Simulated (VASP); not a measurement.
The input files of a VASP run:

### KPOINTS
```
Automatic mesh
0
Gamma
9 9 5
0 0 0
```

### POSCAR
```
Ho
1
    1.8258000000    -3.1623780000     0.0000000000
    1.8258000000     3.1623780000     0.0000000000
    0.0000000000     0.0000000000     5.7324000000
Ho
2
Direct
  0.3582898636   0.7074347502   0.2500000000
  0.6666670000   0.3333330000   0.7500000000
```

INCAR:
```
SYSTEM = Ho
PREC = Accurate
ENCUT = 400
EDIFF = 1E-3
NELM = 100
ALGO = Normal
LREAL = .FALSE.
LASPH = .TRUE.
ISMEAR = 1
SIGMA = 0.1
GGA = PE
LMAXMIX = 6
LWAVE = .FALSE.
LCHARG = .FALSE.
ISIF = 3
IBRION = 2
NSW = 40
EDIFFG = -0.001
```

POTCAR, in this order: Ho_3 (PBE.64 set). Program: vasp_std.

What happens when VASP runs on this input?

There is a fault: EDIFF is too loose for the force threshold. Convergence was not reached. Against the sound run, the energy per atom (σ→0) stays essentially unchanged; the pressure falls by 0.24 GPa; the largest force increases by 0.001 eV/Å; the volume rises by 0.4 %.

standard output:
```
...
 opt :   7.7358  next Energy=    -9.029646 (dE=-0.480E-02)
 bond charge predicted
       N       E                     dE             d eps       ncg     rms          rms(c)
DAV:   1    -0.902684463259E+01   -0.86705E-03   -0.54949E-01  4857   0.133E+01    0.521E-01
DAV:   2    -0.902492599215E+01    0.19186E-02   -0.38243E-02  4596   0.184E+00    0.259E-01
DAV:   3    -0.902286802837E+01    0.20580E-02   -0.33947E-03  5724   0.755E-01    0.159E-01
DAV:   4    -0.902262696474E+01    0.24106E-03   -0.67293E-04  5099   0.314E-01
  34 F= -.90226270E+01 E0= -.90228855E+01  d E =0.221602E-02
 curvature:  -2.86 expect dE=-0.112E-01 dE for cont linesearch -0.669E-02
 ZBRENT: bracketing found
 ZBRENT: interpolating
 opt :   5.1264  next Energy=    -9.026250 (dE=-0.141E-02)
 bond charge predicted
       N       E                     dE             d eps       ncg     rms          rms(c)
DAV:   1    -0.902525172331E+01   -0.23837E-02   -0.17614E-01  4832   0.745E+00    0.284E-01
DAV:   2    -0.902498811282E+01    0.26361E-03   -0.12161E-02  4594   0.102E+00    0.126E-01
DAV:   3    -0.902445000948E+01    0.53810E-03   -0.84125E-04  5032   0.374E-01
  35 F= -.90244500E+01 E0= -.90247354E+01  d E =0.392979E-03
 curvature:  -0.28 expect dE=-0.167E-02 dE for cont linesearch -0.669E-03
 ZBRENT: interpolating
 opt :   3.9815  next Energy=    -9.025877 (dE=-0.103E-02)
 bond charge predicted
       N       E                     dE             d eps       ncg     rms          rms(c)
DAV:   1    -0.902504153111E+01   -0.53418E-04   -0.32445E-02  4882   0.327E+00    0.124E-01
DAV:   2    -0.902494707307E+01    0.94458E-04   -0.22471E-03  4502   0.441E-01
  36 F= -.90249471E+01 E0= -.90252379E+01  d E =-.104085E-03
 curvature:  -0.12 expect dE=-0.636E-03 dE for cont linesearch -0.195E-03
 ZBRENT: interpolating
 opt :   3.5249  next Energy=    -9.025728 (dE=-0.885E-03)
 bond charge predicted
       N       E                     dE             d eps       ncg     rms          rms(c)
DAV:   1    -0.902505182402E+01   -0.10293E-04   -0.51572E-03  4942   0.130E+00    0.659E-02
DAV:   2    -0.902498296112E+01    0.68863E-04   -0.35762E-04  3049   0.193E-01
  37 F= -.90249830E+01 E0= -.90252771E+01  d E =-.139973E-03
 curvature:  -0.09 expect dE=-0.218E-03 dE for cont linesearch -0.639E-04
 ZBRENT: interpolating
 opt :   3.3453  next Energy=    -9.025025 (dE=-0.182E-03)
 bond charge predicted
       N       E                     dE             d eps       ncg     rms          rms(c)
DAV:   1    -0.902499932027E+01    0.52504E-04   -0.78574E-04  5132   0.504E-01    0.288E-02
DAV:   2    -0.902499259678E+01    0.67235E-05   -0.44344E-05  1779   0.766E-02
  38 F= -.90249926E+01 E0= -.90252883E+01  d E =-.149608E-03
 curvature:  -0.06 expect dE=-0.584E-04 dE for cont linesearch -0.163E-04
 ZBRENT: bisectioning
 opt :   3.2198  next Energy=    -9.025021 (dE=-0.178E-03)
 bond charge predicted
       N       E                     dE             d eps       ncg     rms          rms(c)
DAV:   1    -0.902500247446E+01   -0.31542E-05   -0.22995E-04  2254   0.346E-01    0.169E-02
DAV:   2    -0.902500852538E+01   -0.60509E-05   -0.85305E-05  1719   0.191E-01
  39 F= -.90250085E+01 E0= -.90253043E+01  d E =-.165537E-03
 curvature:  -0.10 expect dE=-0.752E-04 dE for cont linesearch -0.269E-07
 trial: gam= 2.29290 g(F)=  0.272E-03 g(S)=  0.466E-03 ort = 0.889E-05 (trialstep = 0.161E+00)
 search vector abs. value=  0.235E-02
 bond charge predicted
       N       E                     dE             d eps       ncg     rms          rms(c)
DAV:   1    -0.902499346747E+01    0.90070E-05   -0.45986E-03  4817   0.143E+00    0.359E-02
DAV:   2    -0.902502362931E+01   -0.30162E-04   -0.43155E-04  2742   0.191E-01
  40 F= -.90250236E+01 E0= -.90253221E+01  d E =-.151039E-04
 trial-energy change:   -0.000015  1 .order   -0.000061   -0.000122    0.000001
 step:   0.1599(harm=  0.1599)  dis= 0.00103  next Energy=    -9.025069 (dE=-0.607E-04)
```

**OUTCAR**
```
------------------------ aborting loop because EDIFF is reached ----------------------------------------
  FORCE on cell =-STRESS in cart. coord.  units (eV):
  Direction    XX          YY          ZZ          XY          YZ          ZX
  --------------------------------------------------------------------------------------
  Total       -0.0670882     -0.1027936     -0.1152406      0.0470116      0.0000000      0.0000000
  in kB       -1.7079044     -2.6168801     -2.9337487      1.1968025      0.0000000      0.0000000
  external PRESSURE =      -2.4195111 kB  Pullay stress =       0.0000000 kB
  volume of cell :       62.94
      direct lattice vectors                 reciprocal lattice vectors
     1.805885716 -3.124375304  0.000000000     0.277899738 -0.159438219  0.000000000
     1.785956689  3.112910447  0.000000000     0.278923243  0.161217348  0.000000000
     0.000000000  0.000000000  5.618424457     0.000000000  0.000000000  0.177985841
 POSITION                                       TOTAL-FORCE (eV/Angst)
 -----------------------------------------------------------------------------------
      1.84681      1.05593      1.40461        -0.001546      0.000351      0.000000
      1.86292     -1.01846      4.21382         0.001546     -0.000351     -0.000000
 -----------------------------------------------------------------------------------
    total drift:                               -0.000002      0.000003     -0.000000
  FREE ENERGIE OF THE ION-ELECTRON SYSTEM (eV)
  ---------------------------------------------------
  free  energy   TOTEN  =        -9.0250236293 eV

  energy  without entropy=       -9.0259189466  energy(sigma->0) =       -9.02532207
```
(Selected blocks of OUTCAR.)

To mend it, set EDIFF = 1E-7.

The mended run (PBE GGA, plane waves, VASP's PBE PAW potentials (set 64)) converges, and its OSZICAR ends with
```
  20 F= -.90254012E+01 E0= -.90257068E+01  d E =-.675426E-06
```

The compound is Ho in the hcp structure. In the starting cell atoms are displaced from their ideal sites. The 4f electrons are frozen in the core of the lanthanide potential, so 4f levels, which can set the real gap, and their magnetism are missing.
